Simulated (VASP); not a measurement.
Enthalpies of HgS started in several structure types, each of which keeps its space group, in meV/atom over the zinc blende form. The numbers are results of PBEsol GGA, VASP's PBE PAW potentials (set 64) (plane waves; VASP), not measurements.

```
P (GPa)  zinc blende  rock salt  NiAs type  wurtzite
-------  -----------  ---------  ---------  --------
0                  0        121        210         3
5                  0        -28         76         3
10                 0       -161        -42         3
20                 0       -396       -258         2
30                 0       -604       -452       -52
45                 0       -880       -717      -517
```

Cinnabar, the stable form of HgS at ambient conditions, is not among them. Which of these forms has the lowest enthalpy at each pressure?

The zinc blende form is lowest at zero pressure; rock salt takes over from zinc blende near 4 GPa (by linear interpolation, static lattice, among these forms alone).

The wurtzite column stays within 3 meV/atom of zinc blende up to 20 GPa. Its sharp drop at 30 and 45 GPa means that the cell started as wurtzite has collapsed to a denser arrangement, so these two values are not those of true wurtzite.

Structures that changed their space group on the way, and pressures that one of them lacks, are left out.
